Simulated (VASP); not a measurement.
Calculation: revPBE GGA, VASP's PBE PAW potentials (set 64) (plane waves; VASP).

A VASP calculation is set up with these files.

**INCAR**
```
GGA = RE
NELM = 100   # most electronic steps
PREC = Accurate
ISIF = 2
LREAL = .FALSE.   # projection in real space or not
SYSTEM = GaSe
ENCUT = 300   # plane-wave cut-off (eV)
ALGO = Normal
ISMEAR = 0   # Gaussian
SIGMA = 0.01   # width (eV)
EDIFF = 1E-6   # SCF stop (eV)
LASPH = .TRUE.
LMAXMIX = 4   # l cut-off of mixed one-centre charges
LCHARG = .FALSE.
LWAVE = .FALSE.
```

File POSCAR:
```
GaSe
1
    3.7725700000     0.0000000000     0.0000000000
   -1.8862850000     3.2671410000     0.0000000000
    0.0000000000     0.0000000000    16.5256100000
Ga Se
4 4
Direct
  0.3363240000   0.6698070000   0.1766870000
  0.6636360000   0.3391090000   0.8223570000
  0.6712070000   0.3390690000   0.6759550000
  0.3289790000   0.6697990000   0.3235520000
  0.3371000000   0.6611700000   0.6074410000
  0.6694690000   0.3319950000   0.3942930000
  0.6621070000   0.3294260000   0.1060780000
  0.3311790000   0.6596240000   0.8936370000
```

File KPOINTS:
```
Automatic mesh
0
G
5 5 1
```

POTCAR, in this order: Ga_d Se (PBE.64 set). Program: vasp_std.

Output of the run:

File OSZICAR:
```
       N       E                     dE             d eps       ncg     rms          rms(c)
DAV:   1     0.590809878098E+03    0.59081E+03   -0.26184E+04  1217   0.169E+03
DAV:   2     0.643317886830E+02   -0.52648E+03   -0.51309E+03  1308   0.454E+02
DAV:   3    -0.231052354719E+02   -0.87437E+02   -0.84162E+02  1402   0.148E+02
DAV:   4    -0.281377021043E+02   -0.50325E+01   -0.49905E+01  1362   0.382E+01
DAV:   5    -0.283343199461E+02   -0.19662E+00   -0.19624E+00  1498   0.689E+00    0.772E+00
DAV:   6    -0.279256733978E+02    0.40865E+00   -0.79998E-01  1634   0.126E+01    0.476E+00
DAV:   7    -0.278859569935E+02    0.39716E-01   -0.72707E-01  1348   0.447E+00    0.787E-01
DAV:   8    -0.278915112865E+02   -0.55543E-02   -0.10878E-01  1285   0.417E+00    0.443E-01
DAV:   9    -0.278961180220E+02   -0.46067E-02   -0.19923E-02  1356   0.211E+00    0.139E-01
DAV:  10    -0.278963806470E+02   -0.26263E-03   -0.36077E-03  1512   0.119E+00    0.792E-02
DAV:  11    -0.278967850330E+02   -0.40439E-03   -0.14088E-03  1354   0.406E-01    0.432E-02
DAV:  12    -0.278970606734E+02   -0.27564E-03   -0.62197E-04  1280   0.460E-01    0.215E-02
DAV:  13    -0.278970737139E+02   -0.13040E-04   -0.96267E-05  1549   0.182E-01    0.162E-02
DAV:  14    -0.278970971805E+02   -0.23467E-04   -0.87561E-05  1589   0.807E-02    0.283E-03
DAV:  15    -0.278970983207E+02   -0.11402E-05   -0.73261E-06  1445   0.289E-02    0.213E-03
DAV:  16    -0.278970986772E+02   -0.35649E-06   -0.61078E-07   837   0.104E-02
   1 F= -.27897099E+02 E0= -.27897099E+02  d E =-.715891E-12
```

### OUTCAR
```
------------------------ aborting loop because EDIFF is reached ----------------------------------------
  FORCE on cell =-STRESS in cart. coord.  units (eV):
  Direction    XX          YY          ZZ          XY          YZ          ZX
  --------------------------------------------------------------------------------------
  Total        4.7837466      4.4171197      4.9386773     -0.1319919     -0.0610772     -0.3180884
  in kB       37.6284268     34.7445797     38.8470950     -1.0382339     -0.4804266     -2.5020482
  external PRESSURE =      37.0733672 kB  Pullay stress =       0.0000000 kB
  volume of cell :      203.69
      direct lattice vectors                 reciprocal lattice vectors
     3.772570000  0.000000000  0.000000000     0.265071291  0.153039003  0.000000000
    -1.886285000  3.267141000  0.000000000     0.000000000  0.306078005  0.000000000
     0.000000000  0.000000000 16.525610000     0.000000000  0.000000000  0.060512138
  FREE ENERGIE OF THE ION-ELECTRON SYSTEM (eV)
  ---------------------------------------------------
  free  energy   TOTEN  =       -27.8970986772 eV

  energy  without entropy=      -27.8970986772  energy(sigma->0) =      -27.89709868
```
(Selected blocks of OUTCAR.)

At this cut-off the stress carries a Pulay error, which pulls relaxed volumes low.

The structure comes from a computed database's GaSe entry, a phase known from measurement. The cell was not relaxed at this level, atoms are displaced from their ideal sites.
